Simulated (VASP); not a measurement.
Calculation: LDA (Ceperley-Alder, Perdew-Zunger), VASP's LDA PAW potentials (set 64) (plane waves; VASP 6.6.1).

The input files of a VASP run:

**KPOINTS**
```
k-points along high-symmetry lines
15
Line-mode
Reciprocal
  0.000000   0.000000   0.000000 ! GAMMA
  0.500000   0.000000   0.500000 ! X

  0.500000   0.000000   0.500000 ! X
  0.625000   0.250000   0.625000 ! U

  0.375000   0.375000   0.750000 ! K
  0.000000   0.000000   0.000000 ! GAMMA

  0.000000   0.000000   0.000000 ! GAMMA
  0.500000   0.500000   0.500000 ! L

  0.500000   0.500000   0.500000 ! L
  0.500000   0.250000   0.750000 ! W

  0.500000   0.250000   0.750000 ! W
  0.500000   0.000000   0.500000 ! X
```

### POSCAR
```
SnTe
4.4083740
  0.0000000000   0.7071067094   0.7071067094
  0.7071067094   0.0000000000   0.7071067094
  0.7071067094   0.7071067094   0.0000000000
Sn Te
1 1
Cartesian
  0.0000000000   0.0000000000   0.0000000000
  0.7071067094   0.7071067094   0.7071067094
```

**INCAR**
```
# general
SYSTEM  = SnTe
PREC    = Accurate
ENCUT   = 520
LREAL   = .False.
LASPH   = .True.
ICHARG  = 11   # fixed density

# electronic loop
EDIFF   = 1E-7
NELM    = 100   # most electronic steps
ALGO    = Normal   # blocked Davidson
LMAXMIX = 4   # l cut-off of mixed one-centre charges

# smearing
ISMEAR  = 0   # Gaussian
SIGMA   = 0.05   # width (eV)

# output
LWAVE   = .False.
LCHARG  = .False.
LORBIT  = 11   # lm-projected
```

POTCAR, in this order: Sn_d Te (LDA.64 set). Program: vasp_std. Read from the step before: CHGCAR.

What VASP printed:

OSZICAR:
```
       N       E                     dE             d eps       ncg     rms          rms(c)
DAV:   1     0.124335785073E+03    0.12434E+03   -0.98391E+03  2544   0.166E+03
DAV:   2     0.194598458469E+01   -0.12239E+03   -0.11977E+03  2652   0.371E+02
DAV:   3    -0.876502043581E+01   -0.10711E+02   -0.10372E+02  3324   0.989E+01
DAV:   4    -0.904955420929E+01   -0.28453E+00   -0.28428E+00  3036   0.176E+01
DAV:   5    -0.906115250288E+01   -0.11598E-01   -0.11598E-01  3750   0.333E+00
DAV:   6    -0.906141552188E+01   -0.26302E-03   -0.26302E-03  3278   0.399E-01
DAV:   7    -0.906141980321E+01   -0.42813E-05   -0.42807E-05  3776   0.541E-02
DAV:   8    -0.906141985188E+01   -0.48672E-07   -0.49753E-07  3056   0.564E-03
   1 F= -.90614199E+01 E0= -.90611997E+01  d E =-.440308E-03
```

File OUTCAR:
```
 val. band max:        7.0782678524   @ k =   0.5000   0.5000   0.5000

 cond. band min:       7.1610141035   @ k =   0.5000   0.4821   0.5179



 k-point     1 :       0.0000    0.0000    0.0000
  band No.  band energies     occupation
      1     -14.6654      2.00000
      2     -14.6654      2.00000
      3     -14.6541      2.00000
      4     -14.6541      2.00000
      5     -14.6541      2.00000
      6      -5.9116      2.00000
      7       2.4853      2.00000
      8       4.9390      2.00000
      9       4.9390      2.00000
     10       4.9390      2.00000
     11      10.5024      0.00000
     12      10.5024      0.00000
     13      10.5024      0.00000
     14      11.8694      0.00000

 k-point     2 :       0.0357    0.0000    0.0357
  band No.  band energies     occupation
      1     -14.6656      2.00000
      2     -14.6653      2.00000
      3     -14.6542      2.00000
      4     -14.6540      2.00000
      5     -14.6540      2.00000
      6      -5.8964      2.00000
      7       2.3837      2.00000
      8       4.9101      2.00000
      9       4.9101      2.00000
     10       5.0788      2.00000
     11      10.2338      0.00000
     12      10.5027      0.00000
     13      10.5027      0.00000
     14      11.7625      0.00000

 k-point     3 :       0.0714    0.0000    0.0714
  band No.  band energies     occupation
      1     -14.6663      2.00000
      2     -14.6651      2.00000
      3     -14.6544      2.00000
      4     -14.6536      2.00000
      5     -14.6536      2.00000
      6      -5.8510      2.00000
      7       2.1334      2.00000
      8       4.8267      2.00000
      9       4.8267      2.00000
     10       5.4380      2.00000
     11       9.6036      0.00000
     12      10.5128      0.00000
     13      10.5128      0.00000
     14      11.5066      0.00000

 k-point     4 :       0.1071    0.0000    0.1071
  band No.  band energies     occupation
      1     -14.6673      2.00000
...
```

The density is held fixed in this step, so its total energy and stress have no physical meaning. Unless said otherwise, spin-orbit coupling is left out, though it shifts the bands of the heavy elements here.

The compound is SnTe in the rock salt structure, which distorts at low temperature. It was relaxed first.
